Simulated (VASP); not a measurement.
OSZICAR of a VASP run on Cd₃₁Te₃₂:

### OSZICAR
```
...
RMM:   7    -0.148687513574E+03    0.51465E-05   -0.55758E-05   538   0.112E-02
   5 F= -.14868751E+03 E0= -.14864896E+03  d E =-.129164E+00
       N       E                     dE             d eps       ncg     rms          rms(c)
DAV:   1    -0.148687201490E+03    0.31723E-03   -0.72652E-01   712   0.125E+00    0.153E-01
RMM:   2    -0.148687531775E+03   -0.33029E-03   -0.40607E-03   676   0.109E-01    0.394E-02
RMM:   3    -0.148687585306E+03   -0.53531E-04   -0.58811E-04   670   0.412E-02    0.228E-02
RMM:   4    -0.148687587923E+03   -0.26172E-05   -0.84736E-05   584   0.158E-02
   6 F= -.14868759E+03 E0= -.14864904E+03  d E =-.129239E+00
       N       E                     dE             d eps       ncg     rms          rms(c)
DAV:   1    -0.148687533981E+03    0.51324E-04   -0.18502E-01   696   0.629E-01    0.764E-02
RMM:   2    -0.148687618868E+03   -0.84886E-04   -0.10317E-03   676   0.550E-02    0.189E-02
RMM:   3    -0.148687632034E+03   -0.13166E-04   -0.14965E-04   611   0.209E-02    0.106E-02
RMM:   4    -0.148687632272E+03   -0.23860E-06   -0.21719E-05   418   0.789E-03
   7 F= -.14868763E+03 E0= -.14864908E+03  d E =-.129283E+00
       N       E                     dE             d eps       ncg     rms          rms(c)
DAV:   1    -0.148702984084E+03   -0.15352E-01   -0.11505E+01   696   0.511E+00    0.556E-01
RMM:   2    -0.148709786740E+03   -0.68027E-02   -0.79561E-02   676   0.467E-01    0.175E-01
RMM:   3    -0.148710767044E+03   -0.98030E-03   -0.10859E-02   676   0.177E-01    0.162E-01
RMM:   4    -0.148710796442E+03   -0.29399E-04   -0.17840E-03   683   0.681E-02    0.119E-01
RMM:   5    -0.148710780818E+03    0.15624E-04   -0.43339E-04   673   0.335E-02    0.332E-02
RMM:   6    -0.148710788068E+03   -0.72503E-05   -0.70351E-05   549   0.125E-02
   8 F= -.14871079E+03 E0= -.14867223E+03  d E =-.231558E-01
       N       E                     dE             d eps       ncg     rms          rms(c)
DAV:   1    -0.148693733508E+03    0.17047E-01   -0.74166E+01   680   0.130E+01    0.141E+00
RMM:   2    -0.148738395669E+03   -0.44662E-01   -0.52060E-01   676   0.120E+00    0.456E-01
RMM:   3    -0.148744739306E+03   -0.63436E-02   -0.69950E-02   676   0.447E-01    0.420E-01
RMM:   4    -0.148744982224E+03   -0.24292E-03   -0.11456E-02   683   0.172E-01    0.317E-01
RMM:   5    -0.148744867417E+03    0.11481E-03   -0.27972E-03   676   0.849E-02    0.938E-02
RMM:   6    -0.148744932684E+03   -0.65267E-04   -0.49422E-04   685   0.328E-02    0.498E-02
RMM:   7    -0.148744915230E+03    0.17454E-04   -0.16462E-04   631   0.188E-02    0.173E-02
RMM:   8    -0.148744918995E+03   -0.37654E-05   -0.36988E-05   481   0.914E-03
   9 F= -.14874492E+03 E0= -.14870636E+03  d E =-.572867E-01
       N       E                     dE             d eps       ncg     rms          rms(c)
DAV:   1    -0.148502930057E+03    0.24199E+00   -0.29815E+02   686   0.261E+01    0.286E+00
RMM:   2    -0.148691966712E+03   -0.18904E+00   -0.21893E+00   676   0.258E+00    0.954E-01
RMM:   3    -0.148717403898E+03   -0.25437E-01   -0.28038E-01   676   0.897E-01    0.851E-01
RMM:   4    -0.148718815371E+03   -0.14115E-02   -0.45804E-02   684   0.347E-01    0.690E-01
RMM:   5    -0.148718047424E+03    0.76795E-03   -0.10998E-02   676   0.169E-01    0.229E-01
RMM:   6    -0.148718394612E+03   -0.34719E-03   -0.25163E-03   691   0.744E-02    0.115E-01
RMM:   7    -0.148718282935E+03    0.11168E-03   -0.80235E-04   677   0.421E-02    0.336E-02
RMM:   8    -0.148718303582E+03   -0.20647E-04   -0.18669E-04   650   0.211E-02    0.264E-02
RMM:   9    -0.148718302773E+03    0.80926E-06   -0.26279E-05   445   0.777E-03
  10 F= -.14871830E+03 E0= -.14867975E+03  d E =-.306705E-01
       N       E                     dE             d eps       ncg     rms          rms(c)
DAV:   1    -0.148643026764E+03    0.75277E-01   -0.15546E+02   676   0.188E+01    0.211E+00
RMM:   2    -0.148737114044E+03   -0.94087E-01   -0.10891E+00   676   0.178E+00    0.671E-01
RMM:   3    -0.148750235485E+03   -0.13121E-01   -0.14329E-01   676   0.642E-01    0.623E-01
RMM:   4    -0.148750834912E+03   -0.59943E-03   -0.23290E-02   685   0.248E-01    0.500E-01
RMM:   5    -0.148750548380E+03    0.28653E-03   -0.64550E-03   676   0.126E-01    0.117E-01
RMM:   6    -0.148750687597E+03   -0.13922E-03   -0.98265E-04   698   0.465E-02    0.658E-02
RMM:   7    -0.148750644538E+03    0.43059E-04   -0.34630E-04   661   0.274E-02    0.254E-02
RMM:   8    -0.148750655889E+03   -0.11351E-04   -0.83570E-05   575   0.139E-02    0.144E-02
RMM:   9    -0.148750657036E+03   -0.11473E-05   -0.11573E-05   400   0.534E-03
  11 F= -.14875066E+03 E0= -.14871210E+03  d E =-.630248E-01
       N       E                     dE             d eps       ncg     rms          rms(c)
DAV:   1    -0.148760485600E+03   -0.98297E-02   -0.14059E+01   676   0.598E+00    0.822E-01
RMM:   2    -0.148773440466E+03   -0.12955E-01   -0.14916E-01   676   0.580E-01    0.254E-01
RMM:   3    -0.148775481820E+03   -0.20414E-02   -0.20758E-02   680   0.221E-01    0.246E-01
RMM:   4    -0.148775554976E+03   -0.73155E-04   -0.24091E-03   680   0.820E-02    0.195E-01
RMM:   5    -0.148775509515E+03    0.45460E-04   -0.79938E-04   676   0.433E-02    0.525E-02
RMM:   6    -0.148775526376E+03   -0.16860E-04   -0.13759E-04   571   0.170E-02    0.218E-02
RMM:   7    -0.148775520131E+03    0.62444E-05   -0.38107E-05   458   0.868E-03
  12 F= -.14877552E+03 E0= -.14873696E+03  d E =-.248631E-01
       N       E                     dE             d eps       ncg     rms          rms(c)
DAV:   1    -0.148763513385E+03    0.12013E-01   -0.27012E+01   688   0.829E+00    0.113E+00
RMM:   2    -0.148788531167E+03   -0.25018E-01   -0.28867E-01   676   0.807E-01    0.354E-01
RMM:   3    -0.148792499816E+03   -0.39686E-02   -0.40319E-02   681   0.307E-01    0.344E-01
RMM:   4    -0.148792621224E+03   -0.12141E-03   -0.44838E-03   680   0.114E-01    0.271E-01
RMM:   5    -0.148792539690E+03    0.81535E-04   -0.15302E-03   676   0.600E-02    0.749E-02
RMM:   6    -0.148792574651E+03   -0.34961E-04   -0.26334E-04   672   0.236E-02    0.322E-02
RMM:   7    -0.148792563530E+03    0.11121E-04   -0.75707E-05   534   0.121E-02    0.176E-02
RMM:   8    -0.148792564472E+03   -0.94222E-06   -0.17544E-05   416   0.651E-03
  13 F= -.14879256E+03 E0= -.14875400E+03  d E =-.419074E-01
       N       E                     dE             d eps       ncg     rms          rms(c)
DAV:   1    -0.148790267895E+03    0.22956E-02   -0.33478E+00   704   0.292E+00    0.408E-01
RMM:   2    -0.148793318858E+03   -0.30510E-02   -0.35281E-02   676   0.282E-01    0.126E-01
RMM:   3    -0.148793800678E+03   -0.48182E-03   -0.49203E-03   681   0.108E-01    0.124E-01
RMM:   4    -0.148793811950E+03   -0.11272E-04   -0.54441E-04   679   0.396E-02    0.963E-02
RMM:   5    -0.148793799937E+03    0.12013E-04   -0.19782E-04   664   0.214E-02    0.236E-02
RMM:   6    -0.148793802407E+03   -0.24697E-05   -0.30004E-05   454   0.804E-03
  14 F= -.14879380E+03 E0= -.14875524E+03  d E =-.431454E-01
       N       E                     dE             d eps       ncg     rms          rms(c)
DAV:   1    -0.148794163469E+03   -0.36353E-03   -0.12195E+01   680   0.561E+00    0.655E-01
RMM:   2    -0.148801532392E+03   -0.73689E-02   -0.87458E-02   676   0.517E-01    0.169E-01
RMM:   3    -0.148802663610E+03   -0.11312E-02   -0.12146E-02   676   0.197E-01    0.154E-01
RMM:   4    -0.148802719390E+03   -0.55780E-04   -0.19265E-03   684   0.752E-02    0.117E-01
RMM:   5    -0.148802700985E+03    0.18406E-04   -0.47060E-04   676   0.372E-02    0.264E-02
RMM:   6    -0.148802709729E+03   -0.87449E-05   -0.84361E-05   546   0.139E-02
  15 F= -.14880271E+03 E0= -.14876415E+03  d E =-.890732E-02
       N       E                     dE             d eps       ncg     rms          rms(c)
DAV:   1    -0.148802706601E+03   -0.56168E-05   -0.20416E+00   720   0.230E+00    0.262E-01
RMM:   2    -0.148803949016E+03   -0.12424E-02   -0.14668E-02   676   0.211E-01    0.704E-02
RMM:   3    -0.148804138729E+03   -0.18971E-03   -0.20315E-03   676   0.804E-02    0.672E-02
RMM:   4    -0.148804147214E+03   -0.84850E-05   -0.32204E-04   684   0.307E-02    0.507E-02
RMM:   5    -0.148804143957E+03    0.32574E-05   -0.83642E-05   643   0.156E-02
  16 F= -.14880414E+03 E0= -.14876558E+03  d E =-.103415E-01
       N       E                     dE             d eps       ncg     rms          rms(c)
DAV:   1    -0.148804079657E+03    0.67557E-04   -0.45396E-01   704   0.108E+00    0.127E-01
RMM:   2    -0.148804352357E+03   -0.27270E-03   -0.33229E-03   676   0.100E-01    0.342E-02
RMM:   3    -0.148804396930E+03   -0.44573E-04   -0.47378E-04   676   0.388E-02    0.312E-02
RMM:   4    -0.148804399468E+03   -0.25388E-05   -0.74580E-05   622   0.150E-02
  17 F= -.14880440E+03 E0= -.14876584E+03  d E =-.105971E-01
       N       E                     dE             d eps       ncg     rms          rms(c)
DAV:   1    -0.148804544630E+03   -0.14770E-03   -0.22742E+00   696   0.234E+00    0.336E-01
RMM:   2    -0.148806338357E+03   -0.17937E-02   -0.20645E-02   676   0.239E-01    0.831E-02
RMM:   3    -0.148806597352E+03   -0.25900E-03   -0.27609E-03   676   0.916E-02    0.728E-02
RMM:   4    -0.148806615440E+03   -0.18087E-04   -0.41546E-04   677   0.356E-02    0.481E-02
RMM:   5    -0.148806621169E+03   -0.57295E-05   -0.11240E-04   603   0.177E-02    0.802E-03
RMM:   6    -0.148806622467E+03   -0.12976E-05   -0.25547E-05   435   0.749E-03
  18 F= -.14880662E+03 E0= -.14876806E+03  d E =-.222300E-02
```

Q: Which electronic solver shows in the log?

A: Both blocked Davidson (DAV) and RMM-DIIS (RMM) show: each ionic step that is shown from its start opens with one Davidson step and goes on with RMM-DIIS (the first ionic step of a run takes several Davidson steps). The INCAR had ALGO = Fast.

Q: Can the final energy be trusted as converged?

A: The run converged. It stopped with EDIFF = 1E-5, NELM = 100, NSW = 60 and EDIFFG = -0.03 after 18 ionic steps (PBE GGA, plane waves, VASP's PBE PAW potentials (set 64)). The supercell is sampled at Γ alone, which is coarse: total energies, pressure and levels can be off, energies of defects by several tenths of an eV.

The cell is a supercell with a defect, built from CdTe (zinc blende): vac_Cd. The run is not spin-polarised, so no state with unpaired spins was tried.
